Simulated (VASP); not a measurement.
# SmO5 (P6/mmm) in VASP: settings compared

Aim: see how the results for SmO5 move with the level of theory and the settings. Levels: PBE, LDA. Tasks: single point, relaxation of cell and atoms.

All numbers are computed with VASP 6.6.1; they aren't measurements. Logs are shortened: lines on timing, memory, paths and dates and some standing lists are left out, and cuts for length are marked.

### 1 The cell of the first run

The structure is hexagonal, space group P6/mmm (No. 191). Conventional cell: a = 4.733 Å, b = 4.733 Å, c = 3.951 Å, α = 90.00°, β = 90.00°, γ = 120.00°. Sm (site symmetry 6/mmm) has 18 O at 2.73 to 3.08 Å within 3.6 Å. O (site symmetry -6m2) has 9 O at 2.40 to 2.73 Å and 3 Sm at 2.73 Å within 3.2 Å. Within 3.1 Å of O (site symmetry mmm) lie 8 O at 2.37 to 2.40 Å and 4 Sm at 3.08 Å.

The cell was built from a structure type or drawn by symmetry, and may not be a known phase.

### 2 Single point, PBE

INCAR

```
SYSTEM = SmO5
ALGO = Normal ; EDIFF = 1E-6
ENCUT = 600 ; GGA = PE
GGA_COMPAT = .FALSE. ; ISIF = 2
ISMEAR = 0 ; LASPH = .TRUE.
LCHARG = .FALSE. ; LMAXMIX = 6
LREAL = .FALSE. ; LWAVE = .FALSE.
NBANDS = 30 ; NELM = 200
PREC = Accurate ; SIGMA = 0.1
```

KPOINTS

```
k-points
0
G
  6 6 4
  0 0 0
```

POSCAR

```
SmO5
1.0
    4.7332292400      0.0000000000      0.0000000000
   -2.3666146200      4.0990967600      0.0000000000
    0.0000000000      0.0000000000      3.9511056200
Sm O
1 5
Direct
    0.0000000000      0.0000000000      0.0000000000
    0.3333333300      0.6666666700      0.0000000000
    0.6666666700      0.3333333300      0.0000000000
    0.5000000000      0.0000000000      0.5000000000
    0.5000000000      0.5000000000      0.5000000000
    0.0000000000      0.5000000000      0.5000000000
```

Potentials or basis: VASP PAW PBE potentials, release 64 (Sm_3, O), 4f in core.

Launch:

```sh
$ cat potpaw_PBE.64/Sm_3/POTCAR potpaw_PBE.64/O/POTCAR > POTCAR
$ mpirun -np 1 vasp_std > vasp.out
```

OUTCAR:

```text
SYSTEM = SmO5
   EDIFF = 1E-6
   ENCUT = 600
   GGA = PE
   ISIF = 2
   ISMEAR = 0
   LASPH = .TRUE.
   LREAL = .FALSE.
   NELM = 200
   PREC = Accurate

 ion  position               nearest neighbor table
   1  0.000  0.000  0.000-   2 2.73   3 2.73   2 2.73   3 2.73   3 2.73   2 2.73
   2  0.333  0.667  0.000-   1 2.73   1 2.73   1 2.73
   3  0.667  0.333  0.000-   1 2.73   1 2.73   1 2.73
   4  0.500  0.000  0.500-
   5  0.500  0.500  0.500-
   6  0.000  0.500  0.500-

  LATTYP: Found a hexagonal cell.
 ALAT       =     4.7332292400
 C/A-ratio  =     0.8347589816

  Lattice vectors:

 A1 = (   4.7332292400,   0.0000000000,   0.0000000000)
 A2 = (  -2.3666146200,   4.0990967600,   0.0000000000)
 A3 = (   0.0000000000,   0.0000000000,   3.9511056200)

Analysis of symmetry for initial positions (statically):
=====================================================================
 Subroutine PRICEL returns:
 Original cell was already a primitive cell.

 Routine SETGRP: Setting up the symmetry group for a
 hexagonal supercell.

 Subroutine GETGRP returns: Found 24 space group operations
 (whereof 24 operations were pure point group operations)
 out of a pool of 24 trial point group operations.

The static configuration has the point symmetry D_6h.

Analysis of symmetry for dynamics (positions and initial velocities):
=====================================================================
 Subroutine PRICEL returns:
 Original cell was already a primitive cell.

 Routine SETGRP: Setting up the symmetry group for a
 hexagonal supercell.

 Subroutine GETGRP returns: Found 24 space group operations
 (whereof 24 operations were pure point group operations)
 out of a pool of 24 trial point group operations.

The dynamic configuration has the point symmetry D_6h.

 Subroutine INISYM returns: Found 24 space group operations
 (whereof 24 operations are pure point group operations),
 and found     1 'primitive' translations

----------------------------------------------------------------------------------------

                                     Primitive cell

  volume of cell :      76.6592

  direct lattice vectors                    reciprocal lattice vectors
     4.733229240  0.000000000  0.000000000     0.211272252  0.121978092  0.000000000
    -2.366614620  4.099096760  0.000000000     0.000000000  0.243956183  0.000000000
     0.000000000  0.000000000  3.951105620     0.000000000  0.000000000  0.253093715

  length of vectors
     4.733229240  4.733229237  3.951105620     0.243956183  0.243956183  0.253093715

  position of ions in fractional coordinates (direct lattice)
     0.000000000  0.000000000  0.000000000
     0.333333330  0.666666670  0.000000000
     0.666666670  0.333333330  0.000000000
     0.500000000  0.000000000  0.500000000
     0.500000000  0.500000000  0.500000000
     0.000000000  0.500000000  0.500000000

  ion indices of the primitive-cell ions
   primitive index   ion index
                 1           1
                 2           2
                 3           3
                 4           4
                 5           5
                 6           6

----------------------------------------------------------------------------------------

 KPOINTS: k-points

Automatic generation of k-mesh.
 Grid dimensions read from file:
 generate k-points for:    6    6    4

 Generating k-lattice:

  Cartesian coordinates                     Fractional coordinates (reciprocal lattice)
     0.035212042  0.020329682  0.000000000     0.166666667  0.000000000  0.000000000
     0.000000000  0.040659364  0.000000000     0.000000000  0.166666667  0.000000000
     0.000000000  0.000000000  0.063273429     0.000000000  0.000000000  0.250000000

  Length of vectors
     0.040659364  0.040659364  0.063273429

  Shift w.r.t. Gamma in fractional coordinates (k-lattice)
     0.000000000  0.000000000  0.000000000

 Subroutine IBZKPT returns following result:
 ===========================================

 Found     21 irreducible k-points:

 Following reciprocal coordinates:
            Coordinates               Weight
  0.000000  0.000000  0.000000      1.000000
  0.166667  0.000000  0.000000      6.000000
  0.333333  0.000000  0.000000      6.000000
  0.500000  0.000000  0.000000      3.000000
  0.166667  0.166667  0.000000      6.000000
  0.333333  0.166667  0.000000     12.000000
[... 13 lines left out ...]
  0.333333  0.166667  0.500000     12.000000
  0.333333  0.333333  0.500000      2.000000
   k-points           NKPTS =     21   k-points in BZ     NKDIM =     21   number of bands    NBANDS=     30
   number of dos      NEDOS =    301   number of ions     NIONS =      6
   total plane-waves  NPLWV =  51200
   dimension x,y,z NGX =    40 NGY =   40 NGZ =   32
   dimension x,y,z NGXF=    80 NGYF=   80 NGZF=   64
   ions per type =               1   5
   NGX,Y,Z   is equivalent  to a cutoff of  14.05, 14.05, 13.46 a.u.
   NGXF,Y,Z  is equivalent  to a cutoff of  28.10, 28.10, 26.93 a.u.
 SYSTEM =  SmO5
   PREC   = accura    normal or accurate (medium, high low for compatibility)
   ISTART =      0    job   : 0-new  1-cont  2-samecut
   ICHARG =      2    charge: 1-file 2-atom 10-const
   ISPIN  =      1    spin polarized calculation?
   LNONCOLLINEAR =      F non collinear calculations
   LSORBIT =      F    spin-orbit coupling
   LASPH  =      T    aspherical Exc in radial PAW
   ENCUT  =  600.0 eV  44.10 Ry    6.64 a.u.   9.45  9.45  7.89*2*pi/ulx,y,z
   NELM   =    200;   NELMIN=  2; NELMDL= -5     # of ELM steps
   EDIFF  = 0.1E-05   stopping-criterion for ELM
   LREAL  =      F    real-space projection
   EDIFFG = 0.1E-04   stopping-criterion for IOM
   NSW    =      0    number of steps for IOM
   IBRION =     -1    ionic relax: 0-MD 1-quasi-New 2-CG
   NFREE  =      0    steps in history (QN), initial steepest desc. (CG)
   ISIF   =      2    stress and relaxation
   ISYM   =      2    0-nonsym 1-usesym 2-fastsym
   POTIM  = 0.5000    time-step for ionic-motion
   TEBEG  =    0.0;   TEEND  =   0.0 temperature during run
   PSTRESS=    0.0 pullay stress
   NELECT =      41.0000    total number of electrons
   NUPDOWN=      -1.0000    fix difference up-down
   EMIN   =  10.00;   EMAX   =-10.00  energy-range for DOS
   EFERMI =   0.00;   METHOD = LEGACY
   ISMEAR =     0;   SIGMA  =   0.10  broadening in eV -4-tet -1-fermi 0-gaus
   EFERMI_NEDOS =   21; number of points for ismear=-14 and -15
   IALGO  =     38    algorithm
   IMIX   =      4    mixing-type and parameters
     AMIX     =   0.40;   BMIX     =  1.00
     AMIX_MAG =   1.60;   BMIX_MAG =  1.00
  volume/ion in A,a.u.               =      12.78        86.22
  Fermi-wavevector in a.u.,A,eV,Ry     =   1.328866  2.511193 24.026338  1.765886
  Thomas-Fermi vector in A             =   2.458072
   LORBIT       =      0    0 simple, 1 ext, 2 COOP (PROOUT), +10 PAW based schemes
   GGA     = PE    functional components
   LHFCALC =     F    Hartree Fock is set to
   AEXX    =    0.0000 exact exchange contribution
   IVDW    =     0    specifies the selected vdW correction
   LEPSILON=     F    determine dielectric tensor
   LRPA    =     F    only Hartree local field effects (RPA)
 non-spin polarized calculation
 Gauss-broadening in eV      SIGMA  =   0.10
  energy-cutoff  :      600.00
  volume of cell :       76.66
 maximum number of plane-waves:      2607
 NGX is ok and might be reduce to    40
   NGX = 19   NGY = 19   NGZ = 15

 number of electron      40.9999999 magnetization

 Free energy of the ion-electron system (eV)
  ---------------------------------------------------
  ext. energy  EPLUGINS =         0.00000000
  ---------------------------------------------------
  free energy    TOTEN  =       -27.89311031 eV

  energy without entropy =      -27.85801570  energy(sigma->0) =      -27.87556301

 E-fermi :   1.3835     XC(G=0): -10.5977

 val. band max:        1.3786976662   @ k =   0.1667   0.1667   0.0000
 cond. band min:       1.3947655073   @ k =   0.3333   0.1667   0.5000
 fundamental gap:      0.0160678411
 Fermi energy:         1.3835067295

 k-point     1 :       0.0000    0.0000    0.0000
  band No.  band energies     occupation
      1     -39.6595      2.00000
      2     -18.9886      2.00000
      3     -18.7113      2.00000
      4     -18.7113      2.00000
      5     -17.1684      2.00000
      6     -14.5775      2.00000
[... 22 lines left out ...]
     29       7.8544      0.00000
     30       7.8544      0.00000

 k-point     2 :       0.1667    0.0000    0.0000
  band No.  band energies     occupation
      1     -39.6590      2.00000
      2     -18.9869      2.00000
      3     -18.8061      2.00000
      4     -18.7193      2.00000
      5     -16.9789      2.00000
      6     -15.0316      2.00000
[... 22 lines left out ...]
     29       7.7331      0.00000
     30       8.2491      0.00000

 k-point     3 :       0.3333    0.0000    0.0000
  band No.  band energies     occupation
      1     -39.6579      2.00000
      2     -18.9836      2.00000
      3     -18.9572      2.00000
      4     -18.7353      2.00000
      5     -16.5667      2.00000
      6     -15.5404      2.00000
[... 22 lines left out ...]
     29       7.4974      0.00000
     30       9.4028      0.00000

 k-point     4 :       0.5000    0.0000    0.0000
  band No.  band energies     occupation
      1     -39.6574      2.00000
      2     -19.0203      2.00000
      3     -18.9819      2.00000
      4     -18.7432      2.00000
      5     -16.2135      2.00000
      6     -15.9118      2.00000
[... 517 lines left out ...]
     29       7.3804      0.00000
     30       9.4869      0.00000

 k-point    20 :       0.3333    0.1667    0.5000
  band No.  band energies     occupation
      1     -39.6483      2.00000
      2     -19.1857      2.00000
      3     -18.8608      2.00000
      4     -18.7381      2.00000
      5     -15.8898      2.00000
      6     -15.2734      2.00000
[... 22 lines left out ...]
     29       7.2002      0.00000
     30      10.0349      0.00000

 k-point    21 :       0.3333    0.3333    0.5000
  band No.  band energies     occupation
      1     -39.6481      2.00000
      2     -19.1776      2.00000
      3     -18.8133      2.00000
      4     -18.8133      2.00000
      5     -15.6075      2.00000
      6     -15.6075      2.00000
[... 22 lines left out ...]
     29       7.2112      0.00000
     30      10.2386      0.00000

------------------------ aborting loop because EDIFF is reached ----------------------------------------

  FORCE on cell =-STRESS in cart. coord.  units (eV):
  Direction    XX          YY          ZZ          XY          YZ          ZX
  --------------------------------------------------------------------------------------
  -------------------------------------------------------------------------------------
  Total      -11.8212632    -11.8212632     -6.2919009      0.0000000     -0.0000000      0.0000000
  in kB     -247.0643714   -247.0643709   -131.5007135      0.0000000     -0.0000000      0.0000000
  external PRESSURE =    -208.5431519 kB  Pullay stress =       0.0000000 kB

 VOLUME and BASIS-vectors are now :
 -----------------------------------------------------------------------------
  energy-cutoff  :      600.00
  volume of cell :       76.66
      direct lattice vectors                 reciprocal lattice vectors
     4.733229240  0.000000000  0.000000000     0.211272252  0.121978092  0.000000000
    -2.366614620  4.099096760  0.000000000     0.000000000  0.243956183  0.000000000
     0.000000000  0.000000000  3.951105620     0.000000000  0.000000000  0.253093715

 POSITION                                       TOTAL-FORCE (eV/Angst)
 -----------------------------------------------------------------------------------
      0.00000      0.00000      0.00000        -0.000000      0.000000      0.000000
     -0.00000      2.73273      0.00000        -0.000000      0.000000      0.000000
      2.36661      1.36637      0.00000         0.000000      0.000000      0.000000
      2.36661      0.00000      1.97555        -0.000000      0.000000      0.000000
      1.18331      2.04955      1.97555        -0.000000      0.000000      0.000000
     -1.18331      2.04955      1.97555        -0.000000      0.000000      0.000000
 -----------------------------------------------------------------------------------
    total drift:                                0.000000     -0.000000     -0.000000

  FREE ENERGIE OF THE ION-ELECTRON SYSTEM (eV)
  ---------------------------------------------------
  free  energy   TOTEN  =       -27.8931103139 eV

  energy  without entropy=      -27.8580157029  energy(sigma->0) =      -27.87556301
```

It took 25 s on 1 thread of Intel Xeon 6975P-C (Granite Rapids), shared host; peak memory 0.23 GiB.

Results:

| Quantity | Value |
| --- | --- |
| Free energy | -27.8931 eV |
| Pressure | -20.9 GPa |
| Band gap on the k mesh | zero (an odd number of electrons rules out a gap without spin polarisation) |

Caveat: the k points lie up to 0.40 Å⁻¹ apart, too coarse for converged energies and pressures of a metal; spin-orbit coupling is left out, which moves the levels of the heavy elements; the 4f electrons are frozen in the core, so they carry no moment and show no levels; an odd number of electrons without spin polarisation forces a metal; a magnetic or distorted state may lie lower; the run has no spin polarisation. With open d or f shells a metallic result of PBE can be an artefact of self-interaction; +U or a hybrid may open a gap.

(Continued in part 2 of 3.)
